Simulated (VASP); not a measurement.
Here is the system:

```
CELL_PARAMETERS angstrom
      3.86779     0.00000     0.00000
      0.00000     3.79044     0.00000
      0.00000     0.00000     4.95159
ATOMIC_POSITIONS crystal
  Sn 0.50000 0.00000 0.76982
  Sn 0.00000 0.50000 0.23018
  O  0.50000 0.50000 0.00000
  O  0.00000 0.00000 0.00000
```

The numbers are results of PBE GGA, VASP's PBE PAW potentials (set 64) (plane waves; VASP), not measurements. Run with 600 eV cut-off, 6×6×4 Γ-centred mesh, Gaussian smearing of 0.050 eV, potentials Sn_d O.

Without a dispersion term in the relaxation, distances and binding between the weakly bound layers, chains or molecules are unreliable, and so is what depends on them.

Question: Which forces act on the atoms, in eV/Å?

Answer: 
```csv
atom,Fx,Fy,Fz
Sn1,0.000,0.000,-0.609
Sn2,0.000,0.000,0.609
O3,0.000,0.000,0.153
O4,0.000,0.000,-0.153
```

Question: Give the stress tensor in GPa (positive for a compressed cell).

Answer: 
```
2.83  0.00  0.00
0.00  4.30  0.00
0.00  0.00  3.27
```
The pressure is its mean diagonal, 3.47 GPa.

The compound is SnO in the litharge structure. This cell was strained or had an atom moved on purpose.
